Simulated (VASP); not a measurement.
# YS (P1) in VASP: single point with PBE

Aim: the single point of YS with PBE.

Program: VASP 6.6.1. These are calculated values, not measurements. Logs are shortened: lines on timing, memory, paths and dates and some standing lists are left out, and cuts for length are marked.

## Step 1: The cell of the first run

The typed cell holds 16 atoms: a = 7.682 Å, b = 8.817 Å, c = 7.709 Å, α = 63.60°, β = 61.19°, γ = 104.69°.

## Step 2: Single point, PBE

The input, INCAR:

```
  ALGO = Normal
  EDIFF = 1E-6
  ENCUT = 520
  GGA = PE
  ISIF = 2
  ISMEAR = -1
  LASPH = T
  LCHARG = T
  LELF = T
  LREAL = Auto
  LVHAR = T
  LWAVE = F
  NBANDS = 82
  NELM = 100
  PREC = Accurate
  SIGMA = 0.1
```

The input, KPOINTS:

```
k-points
0
Gamma
  3 3 3
```

The input, POSCAR:

```
YS
1.0
   -0.1323430000      5.4753470000      5.3873280000
    8.3440760000     -2.8477110000     -0.0884780000
    5.4735390000      5.4278860000     -0.0848820000
Y S
8 8
Direct
    0.5039614271      0.2641077218      0.1245939536
    0.4894441984      0.2404603412      0.6313586423
    0.9919546607      0.7570974596      0.3695206179
    0.9912386006      0.7462643742      0.8834439355
    0.9982312294      0.2295731830      0.1234994086
    0.9789386534      0.2502563161      0.6184283983
    0.5111273769      0.7480689591      0.3718360064
    0.5069593958      0.7633096623      0.8632505758
    1.0023852102      0.9955379471     -0.0077789937
    0.9880376106     -0.0084999902      0.5153595189
    0.4982778069      0.4972879099      0.2542463781
    0.5064153952      0.4973579705      0.7491529388
    0.4837848864      0.9756003811      0.0288482128
    0.5002889001      0.0183646263      0.4974498028
    0.0041495144      0.4957743401      0.2303983559
    1.0057235404      0.5024249214      0.7408524434
```

Potentials or basis: VASP PAW PBE potentials, release 64 (Y_sv, S).

Launch:

```console
cat potpaw_PBE.64/Y_sv/POTCAR potpaw_PBE.64/S/POTCAR > POTCAR
mpirun -np 1 vasp_std > vasp.out
```

OUTCAR:

```text
EDIFF = 1E-6
   ENCUT = 520
   GGA = PE
   ISIF = 2
   ISMEAR = -1
   LASPH = T
   LREAL = Auto
   NELM = 100
   PREC = Accurate

 ion  position               nearest neighbor table
   1  0.504  0.264  0.125-  11 2.66  12 2.69  14 2.70  16 2.72  10 2.79  13 2.94   4 3.71   2 3.76
                             5 3.82   3 3.88   5 3.88   6 3.91   3 3.93   8 3.93   6 3.93   4 3.94
   2  0.489  0.240  0.631-  14 2.59   9 2.63  11 2.73  12 2.79  15 2.79  13 2.88   6 3.69   1 3.76
                             4 3.78   5 3.79   3 3.79   8 3.84   4 3.87   3 3.89   7 3.92   1 3.95
   3  0.992  0.757  0.370-  12 2.63  13 2.67   9 2.67  10 2.76  16 2.82  15 2.95   7 3.67   5 3.71
                             2 3.79   4 3.79   8 3.87   1 3.88   2 3.89   4 3.92   1 3.93   6 3.95
   4  0.991  0.746  0.883-  11 2.67   9 2.67  15 2.67  10 2.71  14 2.75  16 2.82   1 3.71   2 3.78
                             3 3.79   7 3.81   8 3.84   8 3.85   2 3.87   3 3.92   1 3.94   7 4.03
   5  0.998  0.230  0.123-   9 2.67  14 2.72  12 2.75  10 2.75  15 2.81  16 2.82   7 3.67   3 3.71
                             8 3.77   2 3.79   1 3.82   6 3.83   1 3.88   6 3.89   7 3.91   8 4.02
   6  0.979  0.250  0.618-  15 2.67  13 2.69  10 2.74  16 2.77  11 2.81   9 2.89   8 3.67   2 3.69
                             5 3.83   5 3.89   7 3.90   1 3.91   8 3.92   1 3.93   7 3.95   3 3.95
   7  0.511  0.748  0.372-   9 2.66  13 2.66  16 2.73  11 2.73  12 2.74  14 2.95   3 3.67   5 3.67
                             4 3.81   8 3.84   8 3.88   6 3.90   5 3.91   2 3.92   6 3.95   3 4.02
   8  0.507  0.763  0.863-  10 2.60  13 2.69  15 2.72  14 2.75  11 2.83  12 2.85   6 3.67   5 3.77
                             7 3.84   4 3.84   2 3.84   4 3.85   3 3.87   7 3.88   6 3.92   1 3.93
   9  0.002  0.996  0.992-   2 2.63   7 2.66   3 2.67   5 2.67   4 2.67   6 2.89
  10  0.988  0.992  0.515-   8 2.60   4 2.71   6 2.74   5 2.75   3 2.76   1 2.79
  11  0.498  0.497  0.254-   1 2.66   4 2.67   2 2.73   7 2.73   6 2.81   8 2.83
  12  0.506  0.497  0.749-   3 2.63   1 2.69   7 2.74   5 2.75   2 2.79   8 2.85
  13  0.484  0.976  0.029-   7 2.66   3 2.67   8 2.69   6 2.69   2 2.88   1 2.94
  14  0.500  0.018  0.497-   2 2.59   1 2.70   5 2.72   8 2.75   4 2.75   7 2.95
  15  0.004  0.496  0.230-   6 2.67   4 2.67   8 2.72   2 2.79   5 2.81   3 2.95
  16  0.006  0.502  0.741-   1 2.72   7 2.73   6 2.77   3 2.82   5 2.82   4 2.82

  LATTYP: Found a triclinic cell.
 ALAT       =     7.8341079791
 B/A-ratio  =     0.9840311722
 C/A-ratio  =     0.8498227165
 COS(alpha) =     0.0130312237
 COS(beta)  =     0.2680020530
 COS(gamma) =     0.5114963044

  Lattice vectors:

 A1 = (  -5.6058820000,   0.0474610000,   5.4722100000)
 A2 = (  -5.4735390000,  -5.4278860000,   0.0848820000)
 A3 = (   2.7381940000,  -2.8002500000,   5.3837320000)

Analysis of symmetry for initial positions (statically):
=====================================================================
 Subroutine PRICEL returns:
 Original cell was already a primitive cell.

 Routine SETGRP: Setting up the symmetry group for a
 triclinic supercell.

 Subroutine GETGRP returns: Found  1 space group operations
 (whereof  1 operations were pure point group operations)
 out of a pool of  2 trial point group operations.

The static configuration has the point symmetry C_1 .

Analysis of symmetry for dynamics (positions and initial velocities):
=====================================================================
 Subroutine PRICEL returns:
 Original cell was already a primitive cell.

 Routine SETGRP: Setting up the symmetry group for a
 triclinic supercell.

 Subroutine GETGRP returns: Found  1 space group operations
 (whereof  1 operations were pure point group operations)
 out of a pool of  2 trial point group operations.

The dynamic configuration has the point symmetry C_1 .

 Subroutine INISYM returns: Found  1 space group operations
 (whereof  1 operations are pure point group operations),
 and found     1 'primitive' translations

----------------------------------------------------------------------------------------

                                     Primitive cell

  volume of cell :     329.0992

  direct lattice vectors                    reciprocal lattice vectors
    -0.132343000  5.475347000  5.387328000     0.002193770  0.000680567  0.184982980
     8.344076000 -2.847711000 -0.088478000     0.090266281 -0.089567269  0.093248079
     5.473539000  5.427886000 -0.084882000     0.045144763  0.136556288 -0.137678357

  length of vectors
     7.682463304  8.817079482  7.709006458     0.184997240  0.157687987  0.199100475

  position of ions in fractional coordinates (direct lattice)
     0.503961427  0.264107722  0.124593954
     0.489444198  0.240460341  0.631358642
[... 49 lines left out ...]
  Length of vectors
     0.061665747  0.052562662  0.066366825

  Shift w.r.t. Gamma in fractional coordinates (k-lattice)
     0.000000000  0.000000000  0.000000000

 Subroutine IBZKPT returns following result:
 ===========================================

 Found     14 irreducible k-points:

 Following reciprocal coordinates:
            Coordinates               Weight
  0.000000  0.000000  0.000000      1.000000
  0.333333  0.000000  0.000000      2.000000
  0.000000  0.333333  0.000000      2.000000
  0.333333  0.333333  0.000000      2.000000
 -0.333333  0.333333  0.000000      2.000000
 -0.000000  0.000000  0.333333      2.000000
  0.333333  0.000000  0.333333      2.000000
 -0.333333  0.000000  0.333333      2.000000
 -0.000000  0.333333  0.333333      2.000000
  0.333333  0.333333  0.333333      2.000000
 -0.333333  0.333333  0.333333      2.000000
  0.000000 -0.333333  0.333333      2.000000
  0.333333 -0.333333  0.333333      2.000000
 -0.333333 -0.333333  0.333333      2.000000
   k-points           NKPTS =     14   k-points in BZ     NKDIM =     14   number of bands    NBANDS=     82
   number of dos      NEDOS =    301   number of ions     NIONS =     16
   total plane-waves  NPLWV = 252000
   dimension x,y,z NGX =    60 NGY =   70 NGZ =   60
   dimension x,y,z NGXF=   120 NGYF=  140 NGZF=  120
   ions per type =               8   8
   NGX,Y,Z   is equivalent  to a cutoff of  12.98, 13.20, 12.94 a.u.
   NGXF,Y,Z  is equivalent  to a cutoff of  25.97, 26.40, 25.88 a.u.
 SYSTEM =  unknown system
   PREC   = accura    normal or accurate (medium, high low for compatibility)
   ISTART =      0    job   : 0-new  1-cont  2-samecut
   ICHARG =      2    charge: 1-file 2-atom 10-const
   ISPIN  =      1    spin polarized calculation?
   LNONCOLLINEAR =      F non collinear calculations
   LSORBIT =      F    spin-orbit coupling
   LASPH  =      T    aspherical Exc in radial PAW
   ENCUT  =  520.0 eV  38.22 Ry    6.18 a.u.  14.28 16.39 14.33*2*pi/ulx,y,z
   NELM   =    100;   NELMIN=  2; NELMDL= -5     # of ELM steps
   EDIFF  = 0.1E-05   stopping-criterion for ELM
   LREAL  =      T    real-space projection
   EDIFFG = 0.1E-04   stopping-criterion for IOM
   NSW    =      0    number of steps for IOM
   IBRION =     -1    ionic relax: 0-MD 1-quasi-New 2-CG
   NFREE  =      0    steps in history (QN), initial steepest desc. (CG)
   ISIF   =      2    stress and relaxation
   ISYM   =      2    0-nonsym 1-usesym 2-fastsym
   POTIM  = 0.5000    time-step for ionic-motion
   TEBEG  =    0.0;   TEEND  =   0.0 temperature during run
   PSTRESS=    0.0 pullay stress
   NELECT =     136.0000    total number of electrons
   NUPDOWN=      -1.0000    fix difference up-down
   EMIN   =  10.00;   EMAX   =-10.00  energy-range for DOS
   EFERMI =   0.00;   METHOD = LEGACY
   ISMEAR =    -1;   SIGMA  =   0.10  broadening in eV -4-tet -1-fermi 0-gaus
   EFERMI_NEDOS =   21; number of points for ismear=-14 and -15
   IALGO  =     38    algorithm
   IMIX   =      4    mixing-type and parameters
     AMIX     =   0.40;   BMIX     =  1.00
     AMIX_MAG =   1.60;   BMIX_MAG =  1.00
  volume/ion in A,a.u.               =      20.57       138.80
  Fermi-wavevector in a.u.,A,eV,Ry     =   1.219398  2.304328 20.230935  1.486932
  Thomas-Fermi vector in A             =   2.354652
   LORBIT       =      0    0 simple, 1 ext, 2 COOP (PROOUT), +10 PAW based schemes
   GGA     = PE    functional components
   LHFCALC =     F    Hartree Fock is set to
   AEXX    =    0.0000 exact exchange contribution
   IVDW    =     0    specifies the selected vdW correction
   LEPSILON=     F    determine dielectric tensor
   LRPA    =     F    only Hartree local field effects (RPA)
 non-spin polarized calculation
  energy-cutoff  :      520.00
  volume of cell :      329.10
 maximum number of plane-waves:      8882
 NGX is ok and might be reduce to    60
   NGX = 29   NGY = 33   NGZ = 29

 number of electron     135.9999999 magnetization

 Free energy of the ion-electron system (eV)
  ---------------------------------------------------
  ext. energy  EPLUGINS =         0.00000000
  ---------------------------------------------------
  free energy    TOTEN  =      -116.14600281 eV

  energy without entropy =     -115.93151269  energy(sigma->0) =     -116.03875775

 E-fermi :   6.9398     XC(G=0): -10.5402

 val. band max:        6.9391945988   @ k =   0.0000   0.3333   0.0000
 cond. band min:       6.9427143800   @ k =  -0.3333  -0.3333   0.3333
 fundamental gap:      0.0035197811
 Fermi energy:         6.9398157331

 k-point     1 :       0.0000    0.0000    0.0000
  band No.  band energies     occupation
      1     -36.5043      2.00000
      2     -36.4896      2.00000
      3     -36.4305      2.00000
      4     -36.4150      2.00000
      5     -36.4073      2.00000
      6     -36.3881      2.00000
[... 1151 lines left out ...]
     79       8.5799      0.00000
     80       8.6743      0.00000
 [bands above 80 left out]

------------------------ aborting loop because EDIFF is reached ----------------------------------------

  FORCE on cell =-STRESS in cart. coord.  units (eV):
  Direction    XX          YY          ZZ          XY          YZ          ZX
  --------------------------------------------------------------------------------------
  -------------------------------------------------------------------------------------
  Total        3.0648079      5.3243322     14.1220869      1.4210462     -0.0052504      1.9459662
  in kB       14.9206253     25.9208298     68.7515725      6.9181815     -0.0255611      9.4736873
  external PRESSURE =      36.5310092 kB  Pullay stress =       0.0000000 kB

 VOLUME and BASIS-vectors are now :
 -----------------------------------------------------------------------------
  energy-cutoff  :      520.00
  volume of cell :      329.10
      direct lattice vectors                 reciprocal lattice vectors
    -0.132343000  5.475347000  5.387328000     0.002193770  0.000680567  0.184982980
     8.344076000 -2.847711000 -0.088478000     0.090266281 -0.089567269  0.093248079
     5.473539000  5.427886000 -0.084882000     0.045144763  0.136556288 -0.137678357

 POSITION                                       TOTAL-FORCE (eV/Angst)
 -----------------------------------------------------------------------------------
      2.81901      2.68354      2.68106        -0.846657      0.018794     -0.370269
      5.39741      5.42206      2.56193         0.829966      0.391575      0.383872
      8.20859      5.28102      5.24563        -0.221178      0.477990      0.268491
     10.93127      8.09746      5.19911        -0.223280     -0.173329      0.408218
      2.45945      5.48224      5.34700         0.491720     -0.090654      0.172260
      5.34359      8.00413      5.19923         0.061352      0.824909      0.575279
[... 8 lines left out ...]
      5.39732     -0.13853     -0.04107         0.469634      0.190077     -0.275775
      8.24660      2.62184     -0.07650         0.055945      0.062012     -0.125450
 -----------------------------------------------------------------------------------
    total drift:                                0.001653     -0.003846      0.007360

  FREE ENERGIE OF THE ION-ELECTRON SYSTEM (eV)
  ---------------------------------------------------
  free  energy   TOTEN  =      -116.1460028105 eV

  energy  without entropy=     -115.9315126879  energy(sigma->0) =     -116.03875775
```

Run time: 11 min. Hardware: 1 thread of Intel Xeon 6975P-C (Granite Rapids), shared host; peak memory 0.68 GiB.

Results:

* Free energy: -116.1460 eV
* Pressure: 3.7 GPa
* Largest force: 1.461 eV/Å
* Band gap on the k mesh: zero (bands 68 and 69 overlap by 0.61 eV)

Forces in eV/Å, atoms in the order of the input:
```
Y   -0.847  0.019 -0.370
Y    0.830  0.392  0.384
Y   -0.221  0.478  0.268
Y   -0.223 -0.173  0.408
Y    0.492 -0.091  0.172
Y    0.061  0.825  0.575
Y    0.306  0.262 -0.278
Y   -0.516  0.177 -0.525
S    0.154 -0.560 -0.198
S   -0.167 -0.357  0.880
S    0.261 -0.348 -0.514
S    0.149 -0.207 -0.621
S    0.626 -0.956  0.307
S   -1.430  0.287 -0.088
S    0.470  0.190 -0.276
S    0.056  0.062 -0.125
```

Stress tensor (GPa, compression positive):
```
1.49 0.69 0.95
0.69 2.59 0.00
0.95 0.00 6.88
```

Caveat: the stress differs along the axes, from 1 to 7 GPa; forces of over 1 eV/Å act on the atoms, so gaps and moduli don't describe the material at rest.
